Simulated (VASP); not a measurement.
All values below come from LDA (Ceperley-Alder, Perdew-Zunger), VASP's LDA PAW potentials (set 64) (plane waves; VASP 6.6.1).

The input files of a VASP run:

### INCAR
```
ENCUT  =  400
LREAL  =  .FALSE.
PREC  =  Accurate
SIGMA  =  0.05   ! width (eV)
ALGO  =  Normal   ! blocked Davidson
EDIFF  =  1E-7
LASPH  =  .TRUE.
ISMEAR  =  0
NELM  =  100   ! most electronic steps
SYSTEM  =  Mg2Ge
LMAXMIX  =  4   ! l cut-off of mixed one-centre charges
LORBIT  =  11
LWAVE  =  .FALSE.
ICHARG  =  11
LCHARG  =  .FALSE.
```

### KPOINTS
```
k-points along high-symmetry lines
15
Line-mode
Reciprocal
  0.000000   0.000000   0.000000 ! GAMMA
  0.500000   0.000000   0.500000 ! X

  0.500000   0.000000   0.500000 ! X
  0.625000   0.250000   0.625000 ! U

  0.375000   0.375000   0.750000 ! K
  0.000000   0.000000   0.000000 ! GAMMA

  0.000000   0.000000   0.000000 ! GAMMA
  0.500000   0.500000   0.500000 ! L

  0.500000   0.500000   0.500000 ! L
  0.500000   0.250000   0.750000 ! W

  0.500000   0.250000   0.750000 ! W
  0.500000   0.000000   0.500000 ! X
```

File POSCAR:
```
Mg2Ge
1
    0.0000000000     3.1327209259     3.1327209259
    3.1327209259     0.0000000000     3.1327209259
    3.1327209259     3.1327209259     0.0000000000
Mg Ge
2 1
Direct
  0.7500000000   0.7500000000   0.7500000000
  0.2500000000   0.2500000000   0.2500000000
  0.0000000000   0.0000000000   0.0000000000
```

POTCAR, in this order: Mg Ge_d (LDA.64 set). Program: vasp_std. Read from the step before: CHGCAR.

Output of the run:

**OUTCAR**
```
 ion  position               nearest neighbor table
   1  0.750  0.750  0.750-   3 2.71   3 2.71   3 2.71   3 2.71   2 3.13   2 3.13   2 3.13   2 3.13
                             2 3.13   2 3.13
   2  0.250  0.250  0.250-   3 2.71   3 2.71   3 2.71   3 2.71   1 3.13   1 3.13   1 3.13   1 3.13
                             1 3.13   1 3.13
   3  0.000  0.000  0.000-   1 2.71   2 2.71   1 2.71   1 2.71   1 2.71   2 2.71   2 2.71   2 2.71
  LATTYP: Found a face centered cubic cell.
 ALAT       =     6.2654418518
 Subroutine PRICEL returns:
 Original cell was already a primitive cell.
 Subroutine GETGRP returns: Found 48 space group operations
The static configuration has the point symmetry O_h .
The dynamic configuration has the point symmetry O_h .
 Subroutine INISYM returns: Found 48 space group operations
   k-points           NKPTS =     90   k-points in BZ     NKDIM =     90   number of bands    NBANDS=     13
   number of dos      NEDOS =    301   number of ions     NIONS =      3
   total plane-waves  NPLWV =  27000
   dimension x,y,z NGX =    30 NGY =   30 NGZ =   30
   dimension x,y,z NGXF=    60 NGYF=   60 NGZF=   60
   ions per type =               2   1
   PREC   = accura    normal or accurate (medium, high low for compatibility)
   ISTART =      0    job   : 0-new  1-cont  2-samecut
   ICHARG =     11    charge: 1-file 2-atom 10-const
   ISPIN  =      1    spin polarized calculation?
   LNONCOLLINEAR =      F non collinear calculations
...
```

**OSZICAR**
```
       N       E                     dE             d eps       ncg     rms          rms(c)
DAV:   1     0.722513722311E+02    0.72251E+02   -0.79949E+03  2395   0.197E+03
DAV:   2    -0.833927982012E-01   -0.72335E+02   -0.70087E+02  2395   0.376E+02
DAV:   3    -0.839560021052E+01   -0.83122E+01   -0.81277E+01  2985   0.905E+01
DAV:   4    -0.860775372939E+01   -0.21215E+00   -0.21102E+00  2700   0.153E+01
DAV:   5    -0.861233033173E+01   -0.45766E-02   -0.45762E-02  2960   0.236E+00
DAV:   6    -0.861249362386E+01   -0.16329E-03   -0.16329E-03  2705   0.373E-01
DAV:   7    -0.861250224865E+01   -0.86248E-05   -0.86247E-05  3303   0.808E-02
DAV:   8    -0.861250246525E+01   -0.21660E-06   -0.21685E-06  2645   0.106E-02
DAV:   9    -0.861250247786E+01   -0.12604E-07   -0.11966E-07  2219   0.243E-03
   1 F= -.86125025E+01 E0= -.86114737E+01  d E =-.205765E-02
```

### OUTCAR
```
 val. band max:        3.6772832680   @ k =   0.0000   0.0000   0.0000

 cond. band min:       3.7633842567   @ k =   0.5000   0.0000   0.5000



 k-point     1 :       0.0000    0.0000    0.0000
  band No.  band energies     occupation
      1     -20.1035      2.00000
      2     -20.1035      2.00000
      3     -20.1035      2.00000
      4     -20.0823      2.00000
      5     -20.0823      2.00000
      6      -6.3383      2.00000
      7       3.6773      1.87163
      8       3.6773      1.87163
      9       3.6773      1.87163
     10       4.9179      0.00000
     11       6.5956      0.00000
     12       6.5956      0.00000
     13       6.5956      0.00000

 k-point     2 :       0.0357    0.0000    0.0357
  band No.  band energies     occupation
      1     -20.1035      2.00000
      2     -20.1034      2.00000
      3     -20.1034      2.00000
      4     -20.0822      2.00000
      5     -20.0822      2.00000
      6      -6.3232      2.00000
      7       3.4846      2.00000
      8       3.6215      1.99805
      9       3.6215      1.99805
     10       5.1225      0.00000
     11       6.5367      0.00000
     12       6.6752      0.00000
     13       6.6752      0.00000

 k-point     3 :       0.0714    0.0000    0.0714
  band No.  band energies     occupation
      1     -20.1035      2.00000
      2     -20.1032      2.00000
      3     -20.1032      2.00000
      4     -20.0821      2.00000
      5     -20.0821      2.00000
      6      -6.2781      2.00000
      7       3.0886      2.00000
      8       3.4712      2.00000
      9       3.4712      2.00000
     10       5.5467      0.00000
     11       6.3763      0.00000
     12       6.8960      0.00000
     13       6.8960      0.00000

 k-point     4 :       0.1071    0.0000    0.1071
  band No.  band energies     occupation
      1     -20.1036      2.00000
      2     -20.1032      2.00000
      3     -20.1032      2.00000
      4     -20.0823      2.00000
...
```

The density is held fixed in this step, so its total energy and stress have no physical meaning.

The structure comes from a computed database's Mg2Ge entry (Fm-3m); how it stands against other phases isn't given here. It was relaxed first.
